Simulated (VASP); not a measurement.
Computed with revPBE GGA, VASP's PBE PAW potentials (set 64) (plane waves; VASP).

The input files of a VASP run:

**INCAR**
```
# general
SYSTEM   =  MnAs
PREC     =  Accurate
ENCUT    =  520
LREAL    =  .FALSE.   # projection in real space or not
LASPH    =  .TRUE.   # aspherical one-centre terms

# electronic loop
EDIFF    =  1E-7
NELM     =  100   # most electronic steps
ALGO     =  Normal   # blocked Davidson
LMAXMIX  =  4   # l cut-off of mixed one-centre charges

# smearing
ISMEAR   =  -5   # tetrahedra, Bloechl

# functional
GGA      =  RE

# spin
ISPIN    =  2   # spin-polarised
MAGMOM   =  3.2 3.2 -0.1 -0.1

# ions
ISIF     =  2

# output
LWAVE    =  .FALSE.
LCHARG   =  .TRUE.
LORBIT   =  11   # lm-projected
NEDOS    =  601

# other
LEFG     =  .TRUE.
```

### POSCAR
```
MnAs
1
    1.8665158046    -3.2328996996    -0.0000000000
    1.8665158046     3.2328996996    -0.0000000000
   -0.0000000000     0.0000000000     5.5536392389
Mn As
2 2
Direct
  1.0000000000   0.0000000000   0.5000000000
  1.0000000000   0.0000000000   1.0000000000
  0.3333330000   0.6666670000   0.2500000000
  0.6666670000   0.3333330000   0.7500000000
```

File KPOINTS:
```
K-points
0
Gamma
11 11 6
```

POTCAR, in this order: Mn_pv As (PBE.64 set). Program: vasp_std.

Output of the run:

File OUTCAR:
```
 ion  position               nearest neighbor table
   1  0.000  0.000  0.500-   3 2.56   4 2.56   4 2.56   3 2.56   4 2.56   3 2.56   2 2.78   2 2.78
  LATTYP: Found a hexagonal cell.
 ALAT       =     3.7330311700
 C/A-ratio  =     1.4877023486
 Subroutine PRICEL returns:
 Original cell was already a primitive cell.
 Subroutine GETGRP returns: Found 24 space group operations
The static configuration has the point symmetry D_3d.
 The point group associated with its full space group is D_6h.
The dynamic configuration has the point symmetry D_3d.
The overall configuration has the point symmetry D_3d.
 Subroutine INISYM returns: Found 24 space group operations
 Subroutine IBZKPT returns following result:
 Found     64 irreducible k-points:

 Following reciprocal coordinates:
            Coordinates               Weight
  0.000000  0.000000  0.000000      1.000000
  0.090909  0.000000  0.000000      6.000000
  0.181818 -0.000000  0.000000      6.000000
  0.272727 -0.000000  0.000000      6.000000
  0.363636  0.000000  0.000000      6.000000
  0.454545  0.000000  0.000000      6.000000
  0.090909  0.090909  0.000000      6.000000
  0.181818  0.090909  0.000000     12.000000
  0.272727  0.090909  0.000000     12.000000
  0.363636  0.090909  0.000000     12.000000
  0.454545  0.090909  0.000000      6.000000
  0.181818  0.181818  0.000000      6.000000
  0.272727  0.181818  0.000000     12.000000
  0.363636  0.181818  0.000000     12.000000
  0.272727  0.272727  0.000000      6.000000
  0.363636  0.272727  0.000000      6.000000
  0.000000  0.000000  0.166667      2.000000
  0.090909  0.000000  0.166667     12.000000
  0.181818 -0.000000  0.166667     12.000000
  0.272727 -0.000000  0.166667     12.000000
  0.363636  0.000000  0.166667     12.000000
  0.454545  0.000000  0.166667     12.000000
...
```

File OSZICAR:
```
       N       E                     dE             d eps       ncg     rms          rms(c)
DAV:   1     0.340321111266E+03    0.34032E+03   -0.19920E+04  6728   0.154E+03
DAV:   2    -0.844880565640E+01   -0.34877E+03   -0.33651E+03  6457   0.428E+02
DAV:   3    -0.290153337497E+02   -0.20567E+02   -0.19945E+02  8129   0.108E+02
DAV:   4    -0.295098899964E+02   -0.49456E+00   -0.49114E+00  6823   0.152E+01
DAV:   5    -0.295165410247E+02   -0.66510E-02   -0.66339E-02  7494   0.212E+00    0.169E+01
DAV:   6    -0.306902448920E+02   -0.11737E+01   -0.42188E+01  6787   0.648E+01    0.219E+01
DAV:   7    -0.268020587744E+02    0.38882E+01   -0.16508E+01  6538   0.452E+01    0.556E+00
DAV:   8    -0.269455348626E+02   -0.14348E+00   -0.11371E+00  6656   0.590E+00    0.328E+00
DAV:   9    -0.269508702017E+02   -0.53353E-02   -0.24605E-01  6817   0.420E+00    0.150E+00
DAV:  10    -0.269554319090E+02   -0.45617E-02   -0.31508E-02  6653   0.122E+00    0.886E-01
DAV:  11    -0.269573518047E+02   -0.19199E-02   -0.11257E-02  7286   0.928E-01    0.233E-01
DAV:  12    -0.269573836208E+02   -0.31816E-04   -0.11119E-03  7420   0.260E-01    0.593E-02
DAV:  13    -0.269573344644E+02    0.49156E-04   -0.10931E-04  6714   0.623E-02    0.319E-02
DAV:  14    -0.269573616129E+02   -0.27148E-04   -0.38544E-05  7088   0.489E-02    0.103E-02
DAV:  15    -0.269573576667E+02    0.39462E-05   -0.31107E-06  6578   0.128E-02    0.521E-03
DAV:  16    -0.269573550951E+02    0.25716E-05   -0.67488E-07  6904   0.528E-03    0.182E-03
DAV:  17    -0.269573552352E+02   -0.14006E-06   -0.10776E-07  4075   0.223E-03    0.830E-04
DAV:  18    -0.269573558978E+02   -0.66264E-06   -0.22918E-08  3266   0.117E-03    0.276E-04
DAV:  19    -0.269573559208E+02   -0.22969E-07   -0.51810E-09  3255   0.502E-04
   1 F= -.26957356E+02 E0= -.26957356E+02  d E =0.000000E+00  mag=     6.2731
```

### OUTCAR
```
------------------------ aborting loop because EDIFF is reached ----------------------------------------
  FORCE on cell =-STRESS in cart. coord.  units (eV):
  Direction    XX          YY          ZZ          XY          YZ          ZX
  --------------------------------------------------------------------------------------
  Total        0.0490020      0.0490020      0.0951241      0.0000000      0.0000000      0.0000000
  in kB        1.1713662      1.1713659      2.2738912      0.0000000      0.0000000      0.0000000
  external PRESSURE =       1.5388744 kB  Pullay stress =       0.0000000 kB
  volume of cell :       67.02
      direct lattice vectors                 reciprocal lattice vectors
     1.866515805 -3.232899700  0.000000000     0.267878793 -0.154659917  0.000000000
     1.866515805  3.232899700  0.000000000     0.267878793  0.154659917  0.000000000
     0.000000000  0.000000000  5.553639239     0.000000000  0.000000000  0.180062110
 POSITION                                       TOTAL-FORCE (eV/Angst)
 -----------------------------------------------------------------------------------
      0.00000      0.00000      2.77682        -0.000000     -0.000000     -0.000000
      0.00000      0.00000      0.00000        -0.000000     -0.000000     -0.000000
      1.86652      1.07764      1.38841         0.000000     -0.000000      0.000000
      1.86652     -1.07764      4.16523         0.000000      0.000000      0.000000
 -----------------------------------------------------------------------------------
    total drift:                                0.000000      0.000000      0.000000
  FREE ENERGIE OF THE ION-ELECTRON SYSTEM (eV)
  ---------------------------------------------------
  free  energy   TOTEN  =       -26.9573559208 eV

  energy  without entropy=      -26.9573559208  energy(sigma->0) =      -26.95735592

 total charge

# of ion       s       p       d       tot
------------------------------------------
    1        0.283   6.248   5.056  11.587
    2        0.283   6.248   5.056  11.587
    3        1.223   1.515   0.051   2.789
    4        1.223   1.515   0.051   2.789
--------------------------------------------------
tot          3.011  15.526  10.214  28.751

 magnetization (x)

# of ion       s       p       d       tot
------------------------------------------
    1        0.035   0.027   3.138   3.200
    2        0.035   0.027   3.138   3.200
    3        0.008  -0.146   0.009  -0.129
    4        0.008  -0.146   0.009  -0.129
--------------------------------------------------
tot          0.088  -0.238   6.294   6.143

 Electric field gradients after diagonalization (V/A^2)
 (convention: |V_zz| > |V_xx| > |V_yy|)
----------------------------------------------------------------------
 ion       V_xx      V_yy      V_zz     asymmetry (V_yy - V_xx)/ V_zz
----------------------------------------------------------------------
   1      22.060    22.043   -44.104       0.000
   2      22.060    22.043   -44.104       0.000
   3      -8.631    -8.630    17.262       0.000
   4      -8.631    -8.630    17.262       0.000
```
(Selected blocks of OUTCAR.)

### OUTCAR
```
 val. band max:        7.1069288361   @ k =   0.4545   0.0909   0.5000

 cond. band min:       6.9699722632   @ k =   0.3636   0.0000   0.5000


 Fermi energy:         7.0410197686

 spin component 1

 k-point     1 :       0.0000    0.0000    0.0000
  band No.  band energies     occupation
      1     -43.0083      1.00000
      2     -43.0083      1.00000
      3     -42.9961      1.00000
      4     -42.9961      1.00000
      5     -42.7824      1.00000
      6     -42.6581      1.00000
      7      -6.2072      1.00000
      8      -3.4652      1.00000
      9       0.5763      1.00000
     10       2.7079      1.00000
     11       2.7079      1.00000
     12       3.5087      1.00000
     13       3.9849      1.00000
     14       3.9849      1.00000
     15       4.2680      1.00000
     16       4.2680      1.00000
     17       5.2191      1.00000
     18       5.2192      1.00000
     19       6.7275      1.00000
     20       7.4895     -0.17977
     21       7.4896      0.00000
     22       8.7748      0.00000
     23       9.8352      0.00000
     24       9.8352      0.00000
     25      10.6724      0.00000

 k-point     2 :       0.0909    0.0000    0.0000
  band No.  band energies     occupation
      1     -43.0089      1.00000
      2     -43.0085      1.00000
      3     -42.9965      1.00000
      4     -42.9962      1.00000
      5     -42.7823      1.00000
      6     -42.6580      1.00000
      7      -6.1075      1.00000
      8      -3.4546      1.00000
      9       0.6966      1.00000
     10       2.6990      1.00000
     11       2.7370      1.00000
     12       3.4827      1.00000
     13       3.9006      1.00000
     14       3.9435      1.00000
     15       4.1805      1.00000
     16       4.3041      1.00000
     17       5.1805      1.00000
     18       5.2160      1.00000
     19       6.7024      1.00000
     20       6.8664      0.85276
     21       7.3058     -0.02157
...
```

For a metal the tetrahedron method with Blöchl corrections gives inexact stress and forces.

The compound is MnAs in the NiAs type structure. It was relaxed first.
